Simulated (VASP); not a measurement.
Data:

```xyz
4
Lattice="2.0397 -3.5329 0.0000 2.0397 3.5329 0.0000 0.0000 0.0000 5.5961" Properties=species:S:1:pos:R:3 pbc="T T T"
Mn     0.0000     0.0000     2.7981
Mn     0.0000     0.0000     0.0000
Sb     2.0397     1.1776     1.3990
Sb     2.0397    -1.1776     4.1971
```
Starting moments (μB, in the order of the record's atoms Mn Mn Sb Sb): 3.2 3.2 -0.1 -0.1.

The numbers are results of PBE GGA, VASP's PBE PAW potentials (set 64) (plane waves; VASP), not measurements. Settings: 480 eV cut-off, 12×12×8 Γ-centred mesh, first-order Methfessel-Paxton smearing of 0.10 eV, potentials Mn_pv Sb.

Each row applies one change to this cell, which was relaxed at other settings and keeps the small stress of the first row; at a fixed cut-off the stress holds a Pulay part, so it need not integrate to ΔE exactly. Stress is in GPa, positive when the cell is compressed.

```tsv
change	ΔE (meV/atom)	σxx	σyy	σzz	largest shear component, with its sign (GPa)	largest force (eV/Å)	moment (μB)
none	0.0	0.47	0.47	0.13	0.00	0.000	6.33
biaxial strain of +0.5 % in the xy plane	-0.3	-0.21	-0.21	-0.14	0.00	0.000	6.41
biaxial strain of -0.5 % in the xy plane	1.1	1.17	1.17	0.43	0.00	0.000	6.26
biaxial strain of +1.0 % in the xy plane	0.3	-0.90	-0.90	-0.42	0.00	0.000	6.48
biaxial strain of -1.0 % in the xy plane	3.1	1.86	1.86	0.78	0.00	0.000	6.18
biaxial strain of +1.5 % in the xy plane	1.6	-1.59	-1.59	-0.72	0.00	0.000	6.53
biaxial strain of -1.5 % in the xy plane	6.0	2.52	2.52	1.17	0.00	0.000	6.09
biaxial strain of +2.0 % in the xy plane	3.9	-2.28	-2.28	-1.01	0.00	0.000	6.58
biaxial strain of -2.0 % in the xy plane	9.7	3.25	3.25	1.68	0.00	0.000	6.00
biaxial strain of +2.5 % in the xy plane	7.1	-2.94	-2.94	-1.29	0.00	0.000	6.63
biaxial strain of -2.5 % in the xy plane	14.4	4.13	4.13	2.33	0.00	0.000	5.93
biaxial strain of +3.0 % in the xy plane	11.1	-3.57	-3.57	-1.55	0.00	0.000	6.67
biaxial strain of -3.0 % in the xy plane	20.2	5.02	5.02	3.01	0.00	0.000	5.86
```

Failed runs are left out, and for metals the shear rows, which the mesh's noise covers.

The compound is MnSb in the NiAs type structure. The spin order is the one that the start imposed; others were not tried in this run.
